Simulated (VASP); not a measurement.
**LaSb in VASP 6.6.1, single-point calculation**

INCAR

```
AMIX = 0.2
GGA = PE
LREAL = .FALSE.
PREC = Accurate
LWAVE = .FALSE.
NELM = 120
BMIX = 0.0001
LASPH = .TRUE.
EDIFF = 1E-7
ENCUT = 800
LCHARG = .FALSE.
ISIF = 2
SIGMA = 0.02
NSW = 0
NBANDS = 15
ADDGRID = .TRUE.
ISMEAR = -1
IBRION = -1
```

KPOINTS

```
KPOINTS created by Atomic Simulation Environment
0
Gamma
6 6 6
0 0 0
```

POSCAR

```
La Sb
 1.0000000000000000
     0.0000000000000000    3.2813904468896595    3.2813904468896595
     3.2813904468896595    0.0000000000000000    3.2813904468896595
     3.2813904468896595    3.2813904468896595    0.0000000000000000
 La  Sb
   1   1
Cartesian
  0.0000000000000000  0.0000000000000000 -0.0000000000000000
  3.2813904468896595  3.2813904468896595  3.2813904468896595
```

The recommended PBE PAW datasets give the neutral cell 16 valence electrons.

Command

```
mpirun -np 1 vasp_std
```

Question: How does this run end, and what does it give?

Answer: It converged. Results: gap between bands v and c on the k mesh -0.38 eV (bands overlap: a metal); least direct gap on the k mesh 0.11 eV; pressure -0.3 GPa. Band v is the last that the valence electrons fill when counted band by band, and c is the next.

OSZICAR

```
N       E                     dE             d eps       ncg     rms          rms(c)
DAV:   1     0.146640144579E+03    0.14664E+03   -0.73094E+03   480   0.170E+03
DAV:   2     0.391452631798E+01   -0.14273E+03   -0.13034E+03   647   0.200E+02
DAV:   3    -0.110001264505E+02   -0.14915E+02   -0.14632E+02   697   0.115E+02
DAV:   4    -0.116104305336E+02   -0.61030E+00   -0.60873E+00   897   0.171E+01
DAV:   5    -0.116229085576E+02   -0.12478E-01   -0.12468E-01   609   0.251E+00    0.342E+00
DAV:   6    -0.115737400486E+02    0.49169E-01   -0.10379E-01   831   0.168E+00    0.280E+00
DAV:   7    -0.115640483573E+02    0.96917E-02   -0.18416E-01   699   0.232E+00    0.146E+00
DAV:   8    -0.115766587950E+02   -0.12610E-01   -0.49500E-02   795   0.221E+00    0.392E-01
DAV:   9    -0.115763448380E+02    0.31396E-03   -0.11640E-02   658   0.792E-01    0.166E-01
DAV:  10    -0.115760200846E+02    0.32475E-03   -0.13252E-03   834   0.426E-01    0.920E-02
DAV:  11    -0.115760557331E+02   -0.35648E-04   -0.11269E-04   820   0.146E-01    0.132E-01
DAV:  12    -0.115760388292E+02    0.16904E-04   -0.39834E-04   723   0.319E-01    0.129E-02
DAV:  13    -0.115760429033E+02   -0.40741E-05   -0.34276E-05   922   0.602E-02    0.109E-02
DAV:  14    -0.115760425801E+02    0.32320E-06   -0.17208E-06   722   0.117E-02    0.839E-03
DAV:  15    -0.115760423584E+02    0.22169E-06   -0.36866E-06   826   0.202E-02    0.428E-03
DAV:  16    -0.115760420177E+02    0.34069E-06   -0.51973E-07   774   0.517E-03    0.182E-03
DAV:  17    -0.115760420045E+02    0.13247E-07   -0.16887E-08   331   0.140E-03
   1 F= -.11576042E+02 E0= -.11576022E+02  d E =-.407174E-04
```

On sound settings PBE gives a gap of -0.38 eV on its mesh and a pressure of -0.3 GPa for the intended cell.

Timing: the VASP run behind this (2 atoms in its input) took 2.3 min on one MPI rank of Intel Xeon Platinum 8488C. The host was shared, so the time is rough.
